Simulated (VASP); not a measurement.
Computed with optB88-vdW, VASP's PBE PAW potentials (set 64) (plane waves; VASP 6.6.1).

VASP input:

**POSCAR**
```
Na2S
1
    0.0000000000     3.2936157101     3.2936157101
    3.2936157101     0.0000000000     3.2936157101
    3.2936157101     3.2936157101     0.0000000000
Na S
2 1
Direct
  0.2500000000   0.2500000000   0.2500000000
  0.7500000000   0.7500000000   0.7500000000
  0.0000000000   0.0000000000   0.0000000000
```

**KPOINTS**
```
Automatic mesh
0
Gamma
6 6 6
0 0 0
```

### INCAR
```
SYSTEM = Na2S
PREC = Accurate
ENCUT = 520
EDIFF = 1E-7
NELM = 100
ALGO = Normal
LREAL = .FALSE.
LASPH = .TRUE.
ISMEAR = 0
SIGMA = 0.05
GGA = BO
PARAM1 = 0.1833333333
PARAM2 = 0.22
LUSE_VDW = .TRUE.
AGGAC = 0.0
LWAVE = .FALSE.
LCHARG = .FALSE.
ISIF = 2
```

POTCAR, in this order: Na_pv S (PBE.64 set). Program: vasp_std.

The run wrote:

OSZICAR:
```
       N       E                     dE             d eps       ncg     rms          rms(c)
DAV:   1     0.155969024297E+03    0.15597E+03   -0.10553E+04   448   0.148E+03
DAV:   2     0.794739593171E+01   -0.14802E+03   -0.14584E+03   466   0.375E+02
DAV:   3    -0.498879536595E+01   -0.12936E+02   -0.12876E+02   574   0.106E+02
DAV:   4    -0.522971448452E+01   -0.24092E+00   -0.24079E+00   508   0.158E+01
DAV:   5    -0.523487428843E+01   -0.51598E-02   -0.51591E-02   612   0.238E+00    0.358E+00
DAV:   6    -0.434839593243E+01    0.88648E+00   -0.20808E+00   478   0.668E+00    0.279E+00
DAV:   7    -0.429653272450E+01    0.51863E-01   -0.23353E-01   500   0.254E+00    0.196E+00
DAV:   8    -0.430049288641E+01   -0.39602E-02   -0.19480E-02   472   0.142E+00    0.636E-01
DAV:   9    -0.430025301922E+01    0.23987E-03   -0.50729E-04   586   0.182E-01    0.473E-01
DAV:  10    -0.430124731713E+01   -0.99430E-03   -0.36470E-03   448   0.436E-01    0.250E-01
DAV:  11    -0.430116461421E+01    0.82703E-04   -0.16087E-04   502   0.131E-01    0.113E-01
DAV:  12    -0.430115726092E+01    0.73533E-05   -0.42054E-05   464   0.707E-02    0.173E-02
DAV:  13    -0.430115715470E+01    0.10622E-06   -0.41334E-06   460   0.194E-02    0.113E-02
DAV:  14    -0.430115693510E+01    0.21960E-06   -0.19143E-06   502   0.877E-03    0.468E-03
DAV:  15    -0.430115691558E+01    0.19516E-07   -0.11287E-07   362   0.265E-03
   1 F= -.43011569E+01 E0= -.43011569E+01  d E =-.164634E-14
```

### OUTCAR
```
------------------------ aborting loop because EDIFF is reached ----------------------------------------
  FORCE on cell =-STRESS in cart. coord.  units (eV):
  Direction    XX          YY          ZZ          XY          YZ          ZX
  --------------------------------------------------------------------------------------
  Total       -0.4163699     -0.4163699     -0.4163699     -0.0000000      0.0000000      0.0000000
  in kB       -9.3355764     -9.3355764     -9.3355764     -0.0000000      0.0000000      0.0000000
  external PRESSURE =      -9.3355764 kB  Pullay stress =       0.0000000 kB
  volume of cell :       71.46
      direct lattice vectors                 reciprocal lattice vectors
     0.000000000  3.293615710  3.293615710    -0.151808846  0.151808846  0.151808846
     3.293615710  0.000000000  3.293615710     0.151808846 -0.151808846  0.151808846
     3.293615710  3.293615710  0.000000000     0.151808846  0.151808846 -0.151808846
 POSITION                                       TOTAL-FORCE (eV/Angst)
 -----------------------------------------------------------------------------------
      1.64681      1.64681      1.64681        -0.000000     -0.000000     -0.000000
      4.94042      4.94042      4.94042         0.000000      0.000000      0.000000
      0.00000      0.00000      0.00000        -0.000000      0.000000     -0.000000
 -----------------------------------------------------------------------------------
    total drift:                                0.000000      0.000000      0.000000
  FREE ENERGIE OF THE ION-ELECTRON SYSTEM (eV)
  ---------------------------------------------------
  free  energy   TOTEN  =        -4.3011569156 eV

  energy  without entropy=       -4.3011569156  energy(sigma->0) =       -4.30115692
```
(Selected blocks of OUTCAR.)

The compound is Na2S in the antifluorite structure. This cell is one point of a volume scan, at 1.03 of the reference volume.
